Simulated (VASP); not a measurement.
All values below come from PBEsol GGA, VASP's PBE PAW potentials (set 64) (plane waves; VASP).

Input for VASP

### INCAR
```
SYSTEM=ZnAl2O4
PREC=Accurate; ENCUT=520; LREAL=Auto
LASPH=.TRUE.
EDIFF=1E-6; NELM=100; ALGO=Normal
LMAXMIX=4
ISMEAR=0; SIGMA=0.05
GGA=PS
IBRION=2; NSW=60; ISIF=3
EDIFFG=-0.02
LWAVE=.FALSE.; LCHARG=.FALSE.
```

POSCAR:
```
ZnAl2O4
1
    0.0000000000     4.0450000000     4.0450000000
    4.0450000000     0.0000000000     4.0450000000
    4.0450000000     4.0450000000     0.0000000000
Al Zn O
4 2 8
Direct
  0.6250000000   0.1250000000   0.6250000000
  0.1250000000   0.6250000000   0.6250000000
  0.6250000000   0.6250000000   0.1250000000
  0.6250000000   0.6250000000   0.6250000000
  0.0000000000   0.0000000000   0.0000000000
  0.2500000000   0.2500000000   0.2500000000
  0.3890000000   0.8330000000   0.3890000000
  0.4170000000   0.8610000000   0.8610000000
  0.3890000000   0.3890000000   0.8330000000
  0.8610000000   0.4170000000   0.8610000000
  0.3890000000   0.3890000000   0.3890000000
  0.8610000000   0.8610000000   0.8610000000
  0.8330000000   0.3890000000   0.3890000000
  0.8610000000   0.8610000000   0.4170000000
```

**KPOINTS**
```
Automatic mesh
0
Gamma
5 5 5
0 0 0
```

POTCAR, in this order: Al Zn O (PBE.64 set). Program: vasp_std.

Output

### OSZICAR
```
       N       E                     dE             d eps       ncg     rms          rms(c)
DAV:   1     0.936197678590E+03    0.93620E+03   -0.40751E+04  1000   0.195E+03
DAV:   2     0.145569992137E+02   -0.92164E+03   -0.88607E+03  1144   0.503E+02
DAV:   3    -0.105742693457E+03   -0.12030E+03   -0.11912E+03  1082   0.191E+02
DAV:   4    -0.110324022587E+03   -0.45813E+01   -0.45592E+01  1192   0.395E+01
DAV:   5    -0.110418167132E+03   -0.94145E-01   -0.93995E-01  1248   0.590E+00    0.218E+01
DAV:   6    -0.986497569390E+02    0.11768E+02   -0.41247E+01  1398   0.663E+01    0.110E+01
DAV:   7    -0.990401856221E+02   -0.39043E+00   -0.95561E+00  1100   0.144E+01    0.751E+00
DAV:   8    -0.990273160951E+02    0.12870E-01   -0.17301E+00  1516   0.225E+01    0.165E+00
DAV:   9    -0.989453148123E+02    0.82001E-01   -0.37313E-01  1520   0.187E+01    0.617E-01
DAV:  10    -0.989556781711E+02   -0.10363E-01   -0.18076E-01  1486   0.379E+00    0.470E-01
DAV:  11    -0.989527049797E+02    0.29732E-02   -0.33785E-02  1568   0.383E+00    0.858E-02
DAV:  12    -0.989535538147E+02   -0.84884E-03   -0.72909E-03  1174   0.439E-01    0.130E-01
DAV:  13    -0.989533174364E+02    0.23638E-03   -0.56378E-04  1496   0.221E-01    0.496E-02
DAV:  14    -0.989532696124E+02    0.47824E-04   -0.32937E-04  1638   0.298E-01    0.118E-02
DAV:  15    -0.989532743486E+02   -0.47362E-05   -0.77278E-05  1454   0.674E-02    0.121E-02
DAV:  16    -0.989532727276E+02    0.16210E-05   -0.49568E-06  1006   0.136E-02    0.790E-03
DAV:  17    -0.989532716209E+02    0.11067E-05   -0.26922E-06   780   0.118E-02    0.312E-03
DAV:  18    -0.989532719143E+02   -0.29343E-06   -0.62467E-06  1086   0.262E-02
   1 F= -.98953272E+02 E0= -.98953272E+02  d E =-.989533E+02
       N       E                     dE             d eps       ncg     rms          rms(c)
DAV:   1    -0.989696803362E+02   -0.16409E-01   -0.29885E-01  1364   0.698E+00    0.951E-01
DAV:   2    -0.989547611480E+02    0.14919E-01   -0.73565E-02  1394   0.402E+00    0.318E-01
DAV:   3    -0.989539721182E+02    0.78903E-03   -0.26245E-03  1354   0.349E-01    0.161E-01
DAV:   4    -0.989536136750E+02    0.35844E-03   -0.68969E-04  1582   0.317E-01    0.491E-02
DAV:   5    -0.989535877528E+02    0.25922E-04   -0.15995E-04  1180   0.714E-02    0.138E-02
DAV:   6    -0.989535842786E+02    0.34743E-05   -0.34862E-05  1390   0.386E-02    0.584E-03
DAV:   7    -0.989535836409E+02    0.63768E-06   -0.40004E-06  1086   0.252E-02
   2 F= -.98953584E+02 E0= -.98953584E+02  d E =-.311727E-03
       N       E                     dE             d eps       ncg     rms          rms(c)
DAV:   1    -0.989568405806E+02   -0.32563E-02   -0.53364E-02  1372   0.294E+00    0.402E-01
DAV:   2    -0.989541831021E+02    0.26575E-02   -0.13276E-02  1392   0.172E+00    0.134E-01
DAV:   3    -0.989540430803E+02    0.14002E-03   -0.45847E-04  1248   0.133E-01    0.679E-02
DAV:   4    -0.989539792323E+02    0.63848E-04   -0.11077E-04  1582   0.139E-01    0.205E-02
DAV:   5    -0.989539759261E+02    0.33062E-05   -0.28793E-05  1170   0.303E-02    0.575E-03
DAV:   6    -0.989539755895E+02    0.33666E-06   -0.65252E-06  1022   0.135E-02
   3 F= -.98953976E+02 E0= -.98953976E+02  d E =-.703675E-03
```

File OUTCAR:
```
------------------------ aborting loop because EDIFF is reached ----------------------------------------
  FORCE on cell =-STRESS in cart. coord.  units (eV):
  Direction    XX          YY          ZZ          XY          YZ          ZX
  --------------------------------------------------------------------------------------
  Total        0.0106624      0.0106624      0.0106624     -0.0000000     -0.0000000      0.0000000
  in kB        0.1286851      0.1286851      0.1286851     -0.0000000     -0.0000000      0.0000000
  external PRESSURE =       0.1286851 kB  Pullay stress =       0.0000000 kB
  volume of cell :      132.75
      direct lattice vectors                 reciprocal lattice vectors
     0.000000000  4.048889449  4.048889449    -0.123490652  0.123490652  0.123490652
     4.048889449  0.000000000  4.048889449     0.123490652 -0.123490652  0.123490652
     4.048889449  4.048889449  0.000000000     0.123490652  0.123490652 -0.123490652
 POSITION                                       TOTAL-FORCE (eV/Angst)
 -----------------------------------------------------------------------------------
      3.03667      5.06111      3.03667         0.000000      0.000000      0.000000
      5.06111      3.03667      3.03667         0.000000      0.000000      0.000000
      3.03667      3.03667      5.06111         0.000000      0.000000      0.000000
      5.06111      5.06111      5.06111         0.000000      0.000000      0.000000
      0.00000      0.00000      0.00000         0.000000      0.000000      0.000000
      2.02444      2.02444      2.02444         0.000000      0.000000      0.000000
      4.94759      3.15019      4.94759        -0.007032      0.007032     -0.007032
      6.97204      5.17463      5.17463        -0.007032      0.007032      0.007032
      4.94759      4.94759      3.15019        -0.007032     -0.007032      0.007032
      5.17463      6.97204      5.17463         0.007032     -0.007032      0.007032
      3.15019      3.15019      3.15019         0.007032      0.007032      0.007032
      6.97204      6.97204      6.97204        -0.007032     -0.007032     -0.007032
      3.15019      4.94759      4.94759         0.007032     -0.007032     -0.007032
      5.17463      5.17463      6.97204         0.007032      0.007032     -0.007032
 -----------------------------------------------------------------------------------
    total drift:                               -0.000000      0.000000      0.000000
  FREE ENERGIE OF THE ION-ELECTRON SYSTEM (eV)
  ---------------------------------------------------
  free  energy   TOTEN  =       -98.9539755895 eV

  energy  without entropy=      -98.9539755895  energy(sigma->0) =      -98.95397559

 reached required accuracy - stopping structural energy minimisation
```
(Selected blocks of OUTCAR.)

### CONTCAR
```
ZnAl2O4
   1.00000000000000
     0.0000000000000000    4.0488894493659409    4.0488894493659409
     4.0488894493659409    0.0000000000000000    4.0488894493659409
     4.0488894493659409    4.0488894493659409    0.0000000000000000
  Al              Zn              O
     4     2     8
Direct
     0.6250000000000000    0.1250000000000000    0.6250000000000000
     0.1250000000000000    0.6250000000000000    0.6250000000000000
     0.6250000000000000    0.6250000000000000    0.1250000000000000
     0.6250000000000000    0.6250000000000000    0.6250000000000000
     0.0000000000000000    0.0000000000000000    0.0000000000000000
     0.2500000000000000    0.2500000000000000    0.2500000000000000
     0.3890188220309154    0.8329435339072609    0.3890188220309154
     0.4170564660927391    0.8609811779690847    0.8609811779690847
     0.3890188220309154    0.3890188220309154    0.8329435339072609
     0.8609811779690847    0.4170564660927391    0.8609811779690847
     0.3890188220309154    0.3890188220309154    0.3890188220309154
     0.8609811779690847    0.8609811779690847    0.8609811779690847
     0.8329435339072609    0.3890188220309154    0.3890188220309154
     0.8609811779690847    0.8609811779690847    0.4170564660927391
```

The compound is ZnAl2O4 in the spinel structure. This run relaxes it. Symmetry was kept, so distortions that lower it aren't found. The start is the result of an earlier pass.
